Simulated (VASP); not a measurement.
Set up this calculation in VASP 6.6.1, as the native input.

| Item | Value |
| --- | --- |
| Task | single point |
| Functional | HSE06 |
| Potentials or basis | VASP PAW PBE potentials, release 64 (La, As) |
| Cutoff | 520 eV |
| k mesh | 4 × 4 × 4 |
| Occupations | fermi-dirac, width 0.02 eV |
| Spin | no spin polarisation |
| Dipole correction | no |
| Exchange at q = 0 | truncated |
| Grid for exact exchange (PRECFOCK) | Normal |
| Screening parameter | 0.2079 1/A |
| Further INCAR settings | ALGO = Normal; EDIFF = 1e-06; NBANDS = 15 |

Crystal: LaAs.

```
CELL_PARAMETERS angstrom
0.00000 3.10203 3.10203
3.10203 0.00000 3.10203
3.10203 3.10203 0.00000
ATOMIC_POSITIONS crystal
La 0.00000 0.00000 0.00000
As 0.50000 0.50000 0.50000
```

The cell was built by a generator and needn't be a form met in nature.

These files were run (other wordings do the same):

POSCAR

```
LaAs
1.0
    0.0000000000      3.1020290133      3.1020290133
    3.1020290133      0.0000000000      3.1020290133
    3.1020290133      3.1020290133      0.0000000000
La As
1 1
Direct
    0.0000000000      0.0000000000      0.0000000000
    0.5000000000      0.5000000000      0.5000000000
```

INCAR.step1

```
SYSTEM = LaAs
  ALGO = Normal
  EDIFF = 1E-5
  ENCUT = 520
  GGA = PE
  ISIF = 2
  ISMEAR = -1
  LASPH = .TRUE.
  LCHARG = .FALSE.
  LREAL = .FALSE.
  LWAVE = .TRUE.
  NBANDS = 15
  NELM = 100
  PREC = Accurate
  SIGMA = 0.02
```

INCAR.step2

```
SYSTEM = LaAs
  ALGO = Normal
  EDIFF = 1E-6
  ENCUT = 520
  GGA = PE
  HFSCREEN = 0.2079
  ISIF = 2
  ISMEAR = -1
  ISTART = 1
  LASPH = .TRUE.
  LCHARG = .FALSE.
  LHFCALC = .TRUE.
  LREAL = .FALSE.
  LWAVE = .FALSE.
  NBANDS = 15
  NELM = 100
  PREC = Accurate
  PRECFOCK = Normal
  SIGMA = 0.02
```

KPOINTS

```
k-points
0
G
  4 4 4
  0 0 0
```

Potentials or basis: VASP PAW PBE potentials, release 64 (La, As).

Launch:

```console
$ cat potpaw_PBE.64/La/POTCAR potpaw_PBE.64/As/POTCAR > POTCAR
$ cp INCAR.step1 INCAR
$ mpirun -np 1 vasp_std > vasp.out
$ cp INCAR.step2 INCAR
$ mpirun -np 1 vasp_std > vasp.out
```

Results of the run:

The pressure is -0.6 GPa and the band gap on the k mesh is 0.03 eV, indirect (least direct gap 0.54 eV).

Caveat: the k mesh is coarse (spacing up to 0.44 Å⁻¹), so the values aren't converged, least of all with exact exchange; the PAW data sets were made with another functional, which shifts forces and pressure a little; spin-orbit coupling is left out, which moves the levels of the heavy elements.

Wall time 9.2 min on 1 thread of Intel(R) Xeon(R) Platinum 8488C (Sapphire Rapids), on a shared host, peak memory 0.33 GiB.
